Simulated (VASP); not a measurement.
# ZrGaSe in VASP: notebook, part 2 of 2

VASP 6.6.1. The steps go on from the part before.

## 3. Single point, PBE

The input, INCAR:

```
SYSTEM = ZrGaSe
PREC = Accurate
ENCUT = 520
EDIFF = 1E-7
ISMEAR = 1
SIGMA = 0.15
LREAL = .False.
LASPH = .True.
NELM = 100
ALGO = Normal
ISIF = 2
LWAVE = .False.
LCHARG = .False.
GGA = PE
NBANDS = 40
```

The input, KPOINTS:

```
Automatic mesh
0
Gamma
  4 4 1
  0 0 0
```

The input, POSCAR:

```
ZrGaSe
1.0
    3.5782420000      0.0000000000      0.0000000000
    0.0161640000      3.5733640000      0.0000000000
    0.0000000000      0.0000000000     23.4084758200
Ga Se Zr
2 2 2
Direct
    0.9749687270      1.0183093578      0.6463686109
    0.4653497335      0.5181909819      0.6322324492
    0.4748672113      0.9346201506      0.4993384913
    0.9884541193      0.5124322627      0.4055827074
    0.4840907730      0.0658911323      0.3587499274
    0.9967320515      0.4510338158      0.5460974520
```

Potentials or basis: VASP PAW PBE potentials, release 64 (Ga_d, Se, Zr_sv).

Launch:

```console
> cat potpaw_PBE.64/Ga_d/POTCAR potpaw_PBE.64/Se/POTCAR potpaw_PBE.64/Zr_sv/POTCAR > POTCAR
> mpirun -np 1 vasp_std > vasp.out
```

OUTCAR:

```text
SYSTEM = ZrGaSe
   PREC = Accurate
   ENCUT = 520
   EDIFF = 1E-7
   ISMEAR = 1
   LREAL = .False.
   LASPH = .True.
   NELM = 100
   ISIF = 2
   GGA = PE

 ion  position               nearest neighbor table
   1  0.975  0.018  0.646-   2 2.52   2 2.53   2 2.57   2 2.58   6 2.81   6 3.10
   2  0.465  0.518  0.632-   1 2.52   1 2.53   1 2.57   1 2.58   6 2.63   6 2.78
   3  0.475  0.935  0.499-   6 2.67   6 2.74   6 2.76   6 2.85   5 3.32
   4  0.988  0.512  0.406-   5 2.62   5 2.65   5 2.88   5 2.89   6 3.30
   5  0.484  0.066  0.359-   4 2.62   4 2.65   4 2.88   4 2.89   3 3.32
   6  0.997  0.451  0.546-   2 2.63   3 2.67   3 2.74   3 2.76   2 2.78   1 2.81   3 2.85   1 3.10
                             4 3.30

  LATTYP: Found a simple monoclinic cell.
 ALAT       =     3.5734005585
 B/A-ratio  =     6.5507561878
 C/A-ratio  =     1.0013548555
 COS(beta)  =    -0.0045234224

  Lattice vectors:

 A1 = (   0.0161640000,   3.5733640000,   0.0000000000)
 A2 = (   0.0000000000,   0.0000000000, -23.4084758200)
 A3 = (  -3.5782420000,   0.0000000000,   0.0000000000)

Analysis of symmetry for initial positions (statically):
=====================================================================
 Subroutine PRICEL returns:
 Original cell was already a primitive cell.

 Routine SETGRP: Setting up the symmetry group for a
 simple monoclinic supercell.

 Subroutine GETGRP returns: Found  1 space group operations
 (whereof  1 operations were pure point group operations)
 out of a pool of  4 trial point group operations.

The static configuration has the point symmetry C_1 .

Analysis of symmetry for dynamics (positions and initial velocities):
=====================================================================
 Subroutine PRICEL returns:
 Original cell was already a primitive cell.

 Routine SETGRP: Setting up the symmetry group for a
 simple monoclinic supercell.

 Subroutine GETGRP returns: Found  1 space group operations
 (whereof  1 operations were pure point group operations)
 out of a pool of  4 trial point group operations.

The dynamic configuration has the point symmetry C_1 .

 Subroutine INISYM returns: Found  1 space group operations
 (whereof  1 operations are pure point group operations),
 and found     1 'primitive' translations

----------------------------------------------------------------------------------------

                                     Primitive cell

  volume of cell :     299.3092

  direct lattice vectors                    reciprocal lattice vectors
     3.578242000  0.000000000  0.000000000     0.279466844 -0.001264160  0.000000000
     0.016164000  3.573364000  0.000000000     0.000000000  0.279848345  0.000000000
     0.000000000  0.000000000 23.408475820     0.000000000  0.000000000  0.042719569

  length of vectors
     3.578242000  3.573400558 23.408475820     0.279469704  0.279848345  0.042719569

  position of ions in fractional coordinates (direct lattice)
     0.974968727  0.018309358  0.646368611
     0.465349733  0.518190982  0.632232449
     0.474867211  0.934620151  0.499338491
     0.988454119  0.512432263  0.405582707
     0.484090773  0.065891132  0.358749927
     0.996732051  0.451033816  0.546097452
[... 40 lines left out ...]
  0.500000  0.000000  0.000000      1.000000
  0.000000  0.250000  0.000000      2.000000
  0.250000  0.250000  0.000000      2.000000
  0.500000  0.250000  0.000000      2.000000
 -0.250000  0.250000  0.000000      2.000000
  0.000000  0.500000  0.000000      1.000000
  0.250000  0.500000  0.000000      2.000000
  0.500000  0.500000  0.000000      1.000000
   k-points           NKPTS =     10   k-points in BZ     NKDIM =     10   number of bands    NBANDS=     40
   number of dos      NEDOS =    301   number of ions     NIONS =      6
   total plane-waves  NPLWV = 141120
   dimension x,y,z NGX =    28 NGY =   28 NGZ =  180
   dimension x,y,z NGXF=    56 NGYF=   56 NGZF=  360
   ions per type =               2   2   2
   NGX,Y,Z   is equivalent  to a cutoff of  13.01, 13.03, 12.78 a.u.
   NGXF,Y,Z  is equivalent  to a cutoff of  26.02, 26.05, 25.57 a.u.
 SYSTEM =  ZrGaSe
   PREC   = accura    normal or accurate (medium, high low for compatibility)
   ISTART =      0    job   : 0-new  1-cont  2-samecut
   ICHARG =      2    charge: 1-file 2-atom 10-const
   ISPIN  =      1    spin polarized calculation?
   LNONCOLLINEAR =      F non collinear calculations
   LSORBIT =      F    spin-orbit coupling
   LASPH  =      T    aspherical Exc in radial PAW
   ENCUT  =  520.0 eV  38.22 Ry    6.18 a.u.   6.65  6.64 43.52*2*pi/ulx,y,z
   NELM   =    100;   NELMIN=  2; NELMDL= -5     # of ELM steps
   EDIFF  = 0.1E-06   stopping-criterion for ELM
   LREAL  =      F    real-space projection
   EDIFFG = 0.1E-05   stopping-criterion for IOM
   NSW    =      0    number of steps for IOM
   IBRION =     -1    ionic relax: 0-MD 1-quasi-New 2-CG
   NFREE  =      0    steps in history (QN), initial steepest desc. (CG)
   ISIF   =      2    stress and relaxation
   ISYM   =      2    0-nonsym 1-usesym 2-fastsym
   POTIM  = 0.5000    time-step for ionic-motion
   TEBEG  =    0.0;   TEEND  =   0.0 temperature during run
   PSTRESS=    0.0 pullay stress
   NELECT =      62.0000    total number of electrons
   NUPDOWN=      -1.0000    fix difference up-down
   EMIN   =  10.00;   EMAX   =-10.00  energy-range for DOS
   EFERMI =   0.00;   METHOD = LEGACY
   ISMEAR =     1;   SIGMA  =   0.15  broadening in eV -4-tet -1-fermi 0-gaus
   EFERMI_NEDOS =   21; number of points for ismear=-14 and -15
   IALGO  =     38    algorithm
   IMIX   =      4    mixing-type and parameters
     AMIX     =   0.40;   BMIX     =  1.00
     AMIX_MAG =   1.60;   BMIX_MAG =  1.00
  volume/ion in A,a.u.               =      49.88       336.64
  Fermi-wavevector in a.u.,A,eV,Ry     =   0.968647  1.830477 12.766023  0.938276
  Thomas-Fermi vector in A             =   2.098633
   LORBIT       =      0    0 simple, 1 ext, 2 COOP (PROOUT), +10 PAW based schemes
   GGA     = PE    functional components
   LHFCALC =     F    Hartree Fock is set to
   AEXX    =    0.0000 exact exchange contribution
   IVDW    =     0    specifies the selected vdW correction
   LEPSILON=     F    determine dielectric tensor
   LRPA    =     F    only Hartree local field effects (RPA)
 non-spin polarized calculation
 Methfessel and Paxton  Order N= 1 SIGMA  =   0.15
  energy-cutoff  :      520.00
  volume of cell :      299.31
 maximum number of plane-waves:      8087
 NGX is ok and might be reduce to    28
   NGX = 13   NGY = 13   NGZ = 87

 number of electron      62.0000021 magnetization

 Free energy of the ion-electron system (eV)
  ---------------------------------------------------
  ext. energy  EPLUGINS =         0.00000000
  ---------------------------------------------------
  free energy    TOTEN  =       -31.65831939 eV

  energy without entropy =      -31.64972243  energy(sigma->0) =      -31.65545373

 E-fermi :   0.7075     XC(G=0):  -5.1303

 val. band max:        0.6943595570   @ k =   0.0000   0.0000   0.0000
 cond. band min:       0.7575531670   @ k =   0.2500   0.2500   0.0000
 fundamental gap:      0.0631936100
 Fermi energy:         0.7074928654

 k-point     1 :       0.0000    0.0000    0.0000
  band No.  band energies     occupation
      1     -49.2052      2.00000
      2     -48.5896      2.00000
      3     -27.3789      2.00000
      4     -27.0965      2.00000
      5     -27.0868      2.00000
      6     -26.7598      2.00000
[... 419 lines left out ...]
     39       4.1544      0.00000
     40       4.2776      0.00000

------------------------ aborting loop because EDIFF is reached ----------------------------------------

  FORCE on cell =-STRESS in cart. coord.  units (eV):
  Direction    XX          YY          ZZ          XY          YZ          ZX
  --------------------------------------------------------------------------------------
  -------------------------------------------------------------------------------------
  Total        4.4222394      0.2995877      2.6380797     -0.0578574      1.0854424      0.2519670
  in kB       23.6718786      1.6036680     14.1214209     -0.3097060      5.8102827      1.3487583
  external PRESSURE =      13.1323225 kB  Pullay stress =       0.0000000 kB

 VOLUME and BASIS-vectors are now :
 -----------------------------------------------------------------------------
  energy-cutoff  :      520.00
  volume of cell :      299.31
      direct lattice vectors                 reciprocal lattice vectors
     3.578242000  0.000000000  0.000000000     0.279466844 -0.001264160  0.000000000
     0.016164000  3.573364000  0.000000000     0.000000000  0.279848345  0.000000000
     0.000000000  0.000000000 23.408475820     0.000000000  0.000000000  0.042719569

 POSITION                                       TOTAL-FORCE (eV/Angst)
 -----------------------------------------------------------------------------------
      3.48897      0.06543     15.13050        -0.236771     -0.518226      0.151266
      1.67351      1.85168     14.79960         0.706301      0.350427      1.148362
      1.71430      3.33974     11.68875         0.549398      0.606303      0.061948
      3.54521      1.83111      9.49407        -0.181607      0.578614     -0.620259
      1.73326      0.23545      8.39779         0.139650     -0.949015      0.453622
      3.57384      1.61171     12.78331        -0.976971     -0.068103     -1.194939
 -----------------------------------------------------------------------------------
    total drift:                               -0.000165     -0.000120     -0.002103

  FREE ENERGIE OF THE ION-ELECTRON SYSTEM (eV)
  ---------------------------------------------------
  free  energy   TOTEN  =       -31.6583193864 eV

  energy  without entropy=      -31.6497224266  energy(sigma->0) =      -31.65545373
```

OSZICAR:

```text
N       E                     dE             d eps       ncg     rms          rms(c)
DAV:   1     0.662474026603E+03    0.66247E+03   -0.28299E+04   872   0.159E+03
DAV:   2     0.524066271112E+02   -0.61007E+03   -0.58618E+03   944   0.469E+02
DAV:   3    -0.260908696847E+02   -0.78497E+02   -0.76443E+02  1048   0.151E+02
DAV:   4    -0.352925458638E+02   -0.92017E+01   -0.91172E+01  1376   0.399E+01
[... 20 lines left out ...]
DAV:  25    -0.316583162335E+02   -0.48007E-05   -0.21575E-07   728   0.246E-03    0.324E-04
DAV:  26    -0.316583183098E+02   -0.20763E-05   -0.93853E-08   672   0.900E-04    0.111E-04
DAV:  27    -0.316583190386E+02   -0.72881E-06   -0.32189E-08   632   0.655E-04    0.561E-05
DAV:  28    -0.316583193133E+02   -0.27470E-06   -0.13504E-08   600   0.524E-04    0.399E-05
DAV:  29    -0.316583193864E+02   -0.73102E-07   -0.55276E-09   560   0.811E-04
   1 F= -.31658319E+02 E0= -.31655454E+02  d E =-.859696E-02
```

stdout:

```text
POSCAR found type information on POSCAR GaSeZr
 POSCAR found :  3 types and       6 ions
 scaLAPACK will be used
 LDA part: xc-table for (Slater+PW92), standard interpolation
 POSCAR, INCAR and KPOINTS ok, starting setup
 FFT: planning ... GRIDC
 FFT: planning ... GRID_SOFT
 FFT: planning ... GRID
 WAVECAR not read
 entering main loop
```

Run time: 3.9 min. Hardware: 1 thread of Intel Xeon Platinum 8488C (Sapphire Rapids), shared host; peak memory 0.41 GiB.

What came out:

| Property | Result |
| --- | --- |
| Free energy | -31.6583 eV |
| Largest force | 1.545 eV/Å |
| Band gap on the k mesh | none (metal or under the smearing width) |

Forces in eV/Å, atoms in the order of the input:
```
Ga  -0.237 -0.518  0.151
Ga   0.706  0.350  1.148
Se   0.549  0.606  0.062
Se  -0.182  0.579 -0.620
Zr   0.140 -0.949  0.454
Zr  -0.977 -0.068 -1.195
```

Caveat: the k mesh is coarse (spacing up to 0.44 Å⁻¹), so the values aren't converged.

## 4. Single point, PBE

The input, INCAR:

```
  PREC = Accurate
  ENCUT = 520
  EDIFF = 1E-7
  ISMEAR = 1
  SIGMA = 0.15
  LREAL = False
  LASPH = True
  NELM = 100
  ALGO = Normal
  ISIF = 2
  LWAVE = False
  LCHARG = True
  GGA = PE
  LELF = True
  LVHAR = True
  NBANDS = 40
```

The input, KPOINTS:

```
Automatic mesh
0
Gamma
  4 4 1
```

The input, POSCAR:

```
ZrGaSe
1.0
    3.5782420000      0.0000000000      0.0000000000
    0.0161640000      3.5733640000      0.0000000000
    0.0000000000      0.0000000000     23.4084758200
Ga Se Zr
2 2 2
Direct
    1.0058306241      1.0391991972      0.6499721775
    0.4464909924      0.5112087657      0.6386062516
    0.4753387676      0.9325573885      0.4951191222
    0.9797677120      0.5107041992      0.4047199857
    0.4643644931      0.0399323998      0.3584731473
    0.9898855833      0.4646641092      0.5432689466
```

Launch:

```console
> cat potpaw_PBE.64/Ga_d/POTCAR potpaw_PBE.64/Se/POTCAR potpaw_PBE.64/Zr_sv/POTCAR > POTCAR
> mpirun -np 1 vasp_std > vasp.out
```

It took 4.6 min on 1 thread of Intel Xeon Platinum 8488C (Sapphire Rapids), shared host; peak memory 0.41 GiB.

Results (log left out):

| Item | Value |
| --- | --- |
| Free energy | -31.6602 eV |
| Largest force | 1.748 eV/Å |
| Band gap on the k mesh | none (metal or under the smearing width) |

Forces on the atoms (eV/Å):
```
Ga  -1.279 -0.944  0.245
Ga   1.562  0.731  0.287
Se   0.270  0.996  0.285
Se  -0.311  0.120 -0.756
Zr   0.316 -0.529  0.507
Zr  -0.558 -0.374 -0.568
```

Levels at points of the mesh, in eV from the Fermi level:
| k point | band 27 | band 28 | band 29 | band 30 | band 31 | band 32 | band 33 | band 34 | band 35 | band 36 |
| --- | --- | --- | --- | --- | --- | --- | --- | --- | --- | --- |
| (0.00, 0.00, 0.00) | -2.17 | -1.93 | -1.66 | -1.46 | -0.36 | 0.01 | 0.05 | 0.83 | 1.53 | 1.70 |
| (0.50, 0.00, 0.00) | -3.15 | -2.97 | -1.20 | -0.55 | 0.10 | 0.62 | 0.75 | 0.92 | 1.09 | 1.38 |
| (0.00, 0.50, 0.00) | -3.06 | -2.89 | -0.93 | -0.59 | -0.11 | 0.62 | 0.86 | 0.91 | 1.08 | 1.19 |
| (0.50, 0.50, 0.00) | -3.93 | -3.90 | -3.60 | -2.83 | 0.26 | 0.36 | 0.78 | 0.82 | 1.08 | 1.66 |

Caveat: the k mesh is coarse (spacing up to 0.44 Å⁻¹), so the values aren't converged.
